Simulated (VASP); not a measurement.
VASP runs on Cu2LiP2 (space group I4/mmm) share one base input (PBE GGA, plane waves, VASP's PBE PAW potentials (set 64)) and change the settings named in each case.

File POSCAR:
```
Li(CuP)2
1
   -1.9254100000     1.9254100000     4.7325900000
    1.9254100000    -1.9254100000     4.7325900000
    1.9254100000     1.9254100000    -4.7325900000
Li Cu P
1 2 2
Direct
  0.0000000000   0.0000000000   0.0000000000
  0.7500000000   0.2500000000   0.5000000000
  0.2500000000   0.7500000000   0.5000000000
  0.6126600000   0.6126600000   0.0000000000
  0.3873400000   0.3873400000   0.0000000000
```

### INCAR
```
ALGO  =  Normal
EDIFF  =  1E-6
ENCUT  =  520
GGA  =  PE
ISIF  =  2
ISMEAR  =  1
LASPH  =  .True.
LCHARG  =  .False.
LMAXMIX  =  4
LREAL  =  .False.
LWAVE  =  .False.
NELM  =  100
PREC  =  Accurate
SIGMA  =  0.1
SYSTEM  =  Li(CuP)2
```

**KPOINTS**
```
Automatic mesh
0
Gamma
10 10 10
0 0 0
```

POTCAR, in this order: Li_sv Cu P (PBE.64 set). Program: vasp_std.

```csv
change,E(σ→0) (eV/atom),pressure (GPa),largest force (eV/Å),−TS (eV)
base run,-4.3554,3.11,0.045,0.0004
SIGMA = 0.05,-4.3554,3.12,0.042,0.0002
ISMEAR = 2,-4.3554,3.11,0.044,-0.0001
"ISMEAR = 2, SIGMA = 0.3",-4.3552,3.13,0.052,0.0010
"ISMEAR = 0, SIGMA = 0.02",-4.3554,3.12,0.042,-0.0001
"ISMEAR = -1, SIGMA = 0.3",-4.3532,3.72,0.033,-0.3151
"ISMEAR = -5, SIGMA removed",-4.3550,3.19,0.048,0.0000
"ISMEAR = -4, SIGMA removed",-4.3455,3.32,0.039,0.0000
```

Left out are runs that ran out of time, are held back, or changed the cell or the kind of run, fixed moments of cells without a moment, rows past the twelfth, gaps on odd meshes, pressures of charged cells and columns that move by less than the noise.

The structure comes from a computed database's Cu2LiP2 entry (I4/mmm); how it stands against other phases isn't given here. The cell was not relaxed at this level. The electron count is odd and the run is not spin-polarised, which forces a metal.
